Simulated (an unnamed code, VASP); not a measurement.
# Cross-check of Os (free-standing square Os monolayer, spacing 2.74 A) between VASP and the unnamed code, part 2 of 2

One calculation is typed for both programs; each brings its own data sets. How far apart do they land? The cell is taken from a series of runs on this material, whose earlier steps may have relaxed, scaled, displaced or heated it; both programs get it as it stands.

VASP 6.6.1 and the unnamed code.

So far: Set-up; VASP: single point, PBE, DFT+U.

## (3) the unnamed code: single point, PBE, DFT+U

Level of this step: the unnamed code beside VASP: Kohn-Sham DFT, plane waves, PBE, DFT+U (unnamed code).

The unnamed code runs on its default PAW (the set named soft_2) files.

The same cell, functional, mesh and smearing now go to the unnamed code.

File input.yaml:

```yaml
crystal:
  lattice:
    - [2.69858704, 0.0, 0.0]
    - [0.0, 2.69858704, 0.0]
    - [0.0, 0.0, 14.0]
  atoms:
    - { symbol: Os, position: [0.0, 0.0, 0.5], spin: 0.3 }
magnetization:
  spin_polarized: true
kpoints:
  mp_grid: { grid: [5, 5, 1] }
hamiltonian:
  xc: pbe
  hubbard: { sites: [{ species: Os, l: d, u_eff: 1.0 }] }
scf:
  occupations: { method: fermi_dirac, width: 0.05 }
  max_iter: 120
  convergence: { dr2_threshold: 1.0e-08 }
basis:
  ecutwfc: 420.0
output:
  stress: true
```

Started as:

```bash
$ dft run input.yaml --threads 1 --pin off --max-ram 2048MiB --backend cpu --events-out ev --progress --plain --runs-dir out
```

Numbers of over 12 decimals in the logs are rounded to 6 here.

Output:

```text
Warning: output.stress: scf.convergence.dr2_threshold = 1e-8 eV is looser than the 1e-10 eV advised for a printed stress (1e-10 eV for each atom of the cell: 1). What an SCF threshold leaves in a stress goes as its square root, and in the free energy as the threshold itself, and one threshold admits the most on a small cell: [figures from the program's tests cut] Set scf.convergence.dr2_threshold to 1e-10 eV or tighter. The threshold is an SCF's pass mark: one that does not reach it within its budget of iterations ends unconverged, or closes short of it on a stop that the run arms, and scf.convergence.dr2_threshold's page says what that costs each kind of run
Os: projections on atomic orbitals take those of the free atom [Kr 4d10 4f14] 5s2 5p6 5d6 6s2, of charge +0.00 (hamiltonian.pseudopotentials.projection_atoms); the dataset's partial waves leave at most 7.8e-5 of an orbital's norm unspanned inside its sphere
Engine: dft, aarch64-unknown-linux-gnu
Pseudopotentials: kind: paw
Pseudopotential: Os, paw, valence charge 16, recommended cutoff 420 eV (normal), Os.paw
Functional definition: PBE
  parameter kappa = 0.804
  parameter beta = 0.066725
  exchange = pbe_x(kappa = kappa, mu = beta*pi^2/3)
  correlation = pbe_c(beta = beta)
Crystal: 1 atoms, lattice volume = 101.953 Å³
Basis set: ecut = 420 eV, 2035 PW (Γ)
Bands: 13, of which v1, the nominal top of the filled ones, is band 8 counted from 1 (7 counted from 0)
Symmetry: 16 space group operations
Space group: P4/mmm (ITA 123), of the structure as read, at distance tolerance 4.7e-5 Å
Magnetic group: BNS 123.339 (UNI 999), of the structure as read, at distance tolerance 4.7e-5 Å
k-points: 6 of 25
Non-local potential: Os, projectors of the file, l = 0: 3, l = 1: 2, l = 2: 2, l = 3: 1
PAW form: soft (Blöchl's): semilocal exchange-correlation on the pseudo side does not see the compensation charge
PAW one-centre angular grid: Os, 590 points (default); XC on 64 Gauss nodes
Initial density: superposition of atomic densities (neutral atoms: chi_scale 0, normalization atom)
Starting moments: Σ|m| = 0.3 μB on 1 of 1 site
Initial wavefunctions: pseudopotential atomic-orbital guess
Functional: x = pbe(κ = 0.804, μ = 0.219515), c = pbe(β = 0.066725)
iter 1 solved again at ethr=4.77e-4 eV; its pass at ethr=3.10e-3 eV (dr2=7.63e-2 eV) is discarded
SCF iter   1: F=—  HF=-11379.852555 eV  |F-HF|=—  |Δ(HF+E_count)|=         —  Δρ=8.35e-3 (↑8.35e-3 ↓8.13e-3)  dr2=7.72e-2  dr2_m=3.03e-2  M=0.589 μB ∫|m|=0.590 μB  β_m=1.00  ethr=4.77e-4  ⟨swp⟩=1.1  Hψ=1172  notcnv=0
preconditioner: auto → none  [metal: Δε(μ)=0.147 eV  Ē_g=7.136 eV  σ=0.050 eV  W_gap=0.45  n_scr=8 (ndim 8)  ℏωp=10.4 eV  f_vac=0.674  D(μ)=5.63/eV (n_scr^D=50)  sad-step TF]
SCF iter   2: F=—  HF=-11379.930397 eV  |F-HF|=—  |Δ(HF+E_count)|=   7.78e-2  Δρ=7.83e-3 (↑7.25e-3 ↓7.83e-3)  dr2=5.20e-2  dr2_m=4.37e-2  M=0.955 μB ∫|m|=0.958 μB  β_m=1.00  ethr=4.77e-4  ⟨swp⟩=2.2  Hψ=234  notcnv=0
SCF iter   3: F=—  HF=-11380.005514 eV  |F-HF|=—  |Δ(HF+E_count)|=   7.51e-2  Δρ=6.53e-3 (↑6.53e-3 ↓6.04e-3)  dr2=2.16e-2  dr2_m=2.62e-2  M=1.206 μB ∫|m|=1.213 μB  β_m=1.00  ethr=3.25e-4  ⟨swp⟩=2.6  Hψ=259  notcnv=0
SCF iter   4: F=—  HF=-11380.047809 eV  |F-HF|=—  |Δ(HF+E_count)|=   4.23e-2  Δρ=1.68e-3 (↑1.49e-3 ↓1.68e-3)  dr2=1.69e-3  dr2_m=1.49e-3  M=1.241 μB ∫|m|=1.253 μB  β_m=1.00  ethr=1.35e-4  ⟨swp⟩=2.6  Hψ=332  notcnv=0
SCF iter   5: F=—  HF=-11380.066181 eV  |F-HF|=—  |Δ(HF+E_count)|=   1.84e-2  Δρ=1.07e-3 (↑5.36e-4 ↓1.07e-3)  dr2=5.94e-4  dr2_m=3.16e-4  M=1.255 μB ∫|m|=1.267 μB  β_m=1.00  ethr=1.06e-5  ⟨swp⟩=2.6  Hψ=271  notcnv=0
SCF iter   6: F=—  HF=-11380.075999 eV  |F-HF|=—  |Δ(HF+E_count)|=   9.82e-3  Δρ=7.95e-4 (↑2.52e-4 ↓7.95e-4)  dr2=3.42e-4  dr2_m=1.06e-4  M=1.263 μB ∫|m|=1.275 μB  β_m=0.30  ethr=3.71e-6  ⟨swp⟩=2.3  Hψ=226  notcnv=0
Mixer restart at iter 6: flushing history
spin-set hold released at iteration 6 (site moments contracting): the magnetisation degrees of freedom join the quasi-Newton model from the next iteration; the mixer history was flushed
SCF iter   7: F=—  HF=-11380.081241 eV  |F-HF|=—  |Δ(HF+E_count)|=   5.24e-3  Δρ=8.34e-4 (↑2.04e-4 ↓8.34e-4)  dr2=3.34e-4  dr2_m=1.47e-4  M=1.266 μB ∫|m|=1.278 μB  β_m=0.65  ethr=2.13e-6  ⟨swp⟩=1.0  Hψ=155  notcnv=0
SCF iter   8: F=—  HF=-11380.087635 eV  |F-HF|=—  |Δ(HF+E_count)|=   6.39e-3  Δρ=5.03e-4 (↑1.86e-4 ↓5.03e-4)  dr2=7.90e-5  dr2_m=8.57e-5  M=1.270 μB ∫|m|=1.281 μB  β_m=0.77  ethr=2.09e-6  ⟨swp⟩=2.7  Hψ=307  notcnv=0
[...]
SCF 1 converged in 15 iterations: F = -11380.088318 eV  dr2 = 1.70e-10
  greatest PAW one-centre occupation: 1.000 electrons in one spin orbital (limit 2), on the Os atom at site 0 (counted from 0), in its partial waves of l = 0
Symmetry: 8 space group operations
k-points: 9 of 25
Initial density: read from a saved state, or passed on in memory by an earlier SCF of this step, an earlier step, the calling program or the single point that the run made first
Starting moments: Σ|m| = 0.3 μB on 1 of 1 site; this step starts from the density that it was given
[...]
preconditioner: auto → none  [insulator: Δε(μ)=0.256 eV  Ē_g=7.182 eV  σ=0.050 eV  W_gap=0.70  n_scr=8 (ndim 8)  ℏωp=10.4 eV  f_vac=0.685  D(μ)=1.30/eV (n_scr^D=6)  ε∞_Penn≈3.1]
[...]
SCF 2 converged in 7 iterations: F = -11380.088318 eV  dr2 = 1.54e-9
SCF iter   1: F=—  HF=-11379.923974 eV  |F-HF|=—  |Δ(HF+E_count)|=         —  Δρ=8.59e-3 (↑1.19e-3 ↓8.59e-3)  dr2=3.02e-2  dr2_m=1.82e-2  M=1.334 μB ∫|m|=1.341 μB  ethr=6.25e-6  ⟨swp⟩=1.0  Hψ=2088  notcnv=0
preconditioner: auto → none  [insulator: Δε(μ)=0.256 eV  Ē_g=7.169 eV  σ=0.050 eV  W_gap=0.51  n_scr=8 (ndim 8)  ℏωp=10.4 eV  f_vac=0.685  D(μ)=1.95/eV (n_scr^D=8)  ε∞_Penn≈3.1]
SCF iter   2: F=—  HF=-11380.087042 eV  |F-HF|=—  |Δ(HF+E_count)|=         —  Δρ=5.90e-4 (↑4.50e-4 ↓5.90e-4)  dr2=1.61e-4  dr2_m=1.65e-4  M=1.269 μB ∫|m|=1.279 μB  ethr=6.25e-6  ⟨swp⟩=1.0  Hψ=1389  notcnv=0
SCF iter   3: F=—  HF=-11380.088314 eV  |F-HF|=—  |Δ(HF+E_count)|=   1.27e-3  Δρ=5.14e-5 (↑3.18e-5 ↓5.14e-5)  dr2=3.74e-6  dr2_m=2.71e-7  M=1.243 μB ∫|m|=1.253 μB  ethr=1.01e-6  ⟨swp⟩=1.0  Hψ=666  notcnv=0
SCF iter   4: F=—  HF=-11380.088317 eV  |F-HF|=—  |Δ(HF+E_count)|=   2.53e-6  Δρ=4.44e-6 (↑4.01e-6 ↓4.44e-6)  dr2=3.47e-8  dr2_m=2.62e-9  M=1.242 μB ∫|m|=1.253 μB  ethr=2.34e-8  ⟨swp⟩=1.0  Hψ=675  notcnv=0
SCF iter   5: F=—  HF=-11380.088317 eV  |F-HF|=—  |Δ(HF+E_count)|=   2.07e-7  Δρ=3.01e-6 (↑3.01e-6 ↓1.76e-6)  dr2=5.65e-9  dr2_m=3.16e-9  M=1.242 μB ∫|m|=1.253 μB  ethr=6.25e-11  ⟨swp⟩=1.2  Hψ=766  notcnv=0
SCF iter   6: F=—  HF=-11380.088317 eV  |F-HF|=—  |Δ(HF+E_count)|=   2.34e-7  Δρ=2.11e-6 (↑2.11e-6 ↓2.05e-6)  dr2=4.77e-9  dr2_m=2.42e-9  M=1.242 μB ∫|m|=1.253 μB  ethr=3.53e-11  ⟨swp⟩=1.0  Hψ=902  notcnv=0
SCF iter   7: F=-11380.088318 eV  HF=-11380.088318 eV  |F-HF|=1.73e-10  |Δ(HF+E_count)|=   1.79e-7  Δρ=1.30e-6 (↑1.30e-6 ↓7.68e-7)  dr2=1.23e-9  dr2_m=5.18e-10  M=1.242 μB ∫|m|=1.253 μB  ethr=2.98e-11  ⟨swp⟩=1.0  Hψ=784  notcnv=0
iter 8 did not close the SCF: its close was put off until two iterations running show no level that it waits for move by more than its bar (scf_convergence_deferred on its scf_iter line)
SCF iter   8: F=-11380.088318 eV  HF=-11380.088318 eV  |F-HF|=1.75e-10  |Δ(HF+E_count)|=  3.64e-12  Δρ=1.30e-6 (↑1.30e-6 ↓7.65e-7)  dr2=1.23e-9  dr2_m=5.18e-10  M=1.242 μB ∫|m|=1.253 μB  ethr=7.70e-12  ⟨swp⟩=1.0  Hψ=912  notcnv=0
SCF iter   9: F=-11380.088318 eV  HF=-11380.088318 eV  |F-HF|=5.82e-11  |Δ(HF+E_count)|=   6.32e-9  Δρ=6.50e-7 (↑6.50e-7 ↓4.05e-7)  dr2=2.25e-10  dr2_m=1.90e-10  M=1.242 μB ∫|m|=1.253 μB  ethr=7.67e-12  ⟨swp⟩=1.0  Hψ=750  notcnv=0
SCF 3 converged in 9 iterations: F = -11380.088318 eV  dr2 = 2.25e-10
an SCF from another whole filling of 1 corrected shell (1 electron), with 8 of the crystal's symmetry operations given up (9 k-points in place of 6), reached no lower state that the run goes on to. This is no proof of a minimum. Whole fillings of corrected shells: 2 of 2 tried, 0 with no close
SCF converged after 15 iterations
an eigenvalue changed by more than its tolerance at an iteration that met the thresholds in force, so the SCF went on 1 time: the last check found none over its tolerance
Magnetization: 1.2422 μB (8.6211 up, 7.3789 down)
Absolute magnetization: 1.2527 μB (∫|ρ↑−ρ↓|, with the PAW one-centre terms)
Spin contamination: 0.0127 ħ² per cell (⟨S²⟩ above its minimum at these occupations)
Per-site moments (μB) at R_I (Å): [(1.008709, 1.113167154)]
Free energy (F): -11380.088318 eV
Harris-Foulkes:  -11380.088318 eV  (|F-HF|=7.28e-12)
Internal energy: -11380.064041 eV  (E = F + TS)
E sigma→0 (E₀):  -11380.076179 eV
Entropy (-TS):   -0.024277 eV (-24.277 meV/atom)
Fermi energy:    -1.123905 eV
--- Per-component energies (eV) ---
  E_band       = -478.911566
  E_kinetic    = 556.797577
  E_local      = -6872.937665  (includes V_loc(G=0)·N_el)
  E_nonlocal   = -1.820507
  E_hartree    = 3163.409373
  E_xc         = -261.773461
  E_vxc        = -277.196512  (∫ρ·V_xc dr)
  E_hubbard    = 0.956122  (on-site DFT+U / exact-exchange correction)
  E_vhub       = -1.522363  (the Hubbard potential's part of the band-sum identity)
  E_paw        = -9011.398180  (= ΣΔE_a)
  E_vpaw       = -209.051700  (= ΣTr[D̂ρ^β])
  E_aug_tail   = -0.000077  (compensation charges beyond the density's cutoff)
  E_ewald      = 1046.702778
  E_smearing   = -0.024277  (= −TS)
  E_closure    = 0.000000  (closes the sum)
  Σ components = -11380.088318   (vs F -11380.088318, Δ=0.00e0)
--- Stress (GPa, compression-positive) ---
      -10.092355      -0.000000       0.000000
       -0.000000     -10.092355       0.000000
        0.000000       0.000000      -0.000186
  P = ⅓ Tr σ = -6.7283 GPa (-67.283 kbar)
Occupation matrices written to <dir>
```

It took 34 s on 1 thread of Arm Neoverse N1, shared host; peak memory 0.32 GiB.

## (4) Comparison

Known differences besides the potentials themselves: U acts on the PAW sphere in VASP and on atomic orbitals in the unnamed code, so only states and trends compare; the data sets hold 16 valence electrons in the unnamed code (on its default PAW (the set named soft_2) files) and 8 in VASP; the cutoff is 420 eV in the unnamed code and 520 eV in VASP; site moments are counted in spheres of each program's own size. Total energies have different zeros and are not compared.

The two programs side by side:

```tsv
quantity	unnamed code	VASP	difference
pressure (GPa)	-6.73	-6.82	+0.10
total moment (μB)	1.24	1.39	-0.14
moment on Os1 (μB)	1.01	1.35	-0.34
```

Where the cell holds vacuum, a pressure given here is an average over it and none of the material.

## (5) Summary of results

```
difference in total moment (single point, PBE, DFT+U) : -0.14 μB
```

What this shows: The difference in total moment is -0.14 μB (single point, PBE, DFT+U). The data sets hold unlike numbers of valence electrons (16 in the unnamed code and 8 in VASP), so part of the differences may come from the potentials. How closely two codes agree says nothing of how well the functional describes the real material.

[Lines on the potential files, build, host, timing and source positions are cut from VASP's logs without a mark.]

[Logs are printed without paths, hosts, clocks, repeated set-up lines and the standing remarks that a program may print on its own settings, such as how far it seeks lower states.]

[Hosts, paths, dates, database ids (printed as entryN), source tags and the programs' standing remarks are cut or masked in the printed files.]

[VASP runs that did not converge can be left out without a line of their own.]
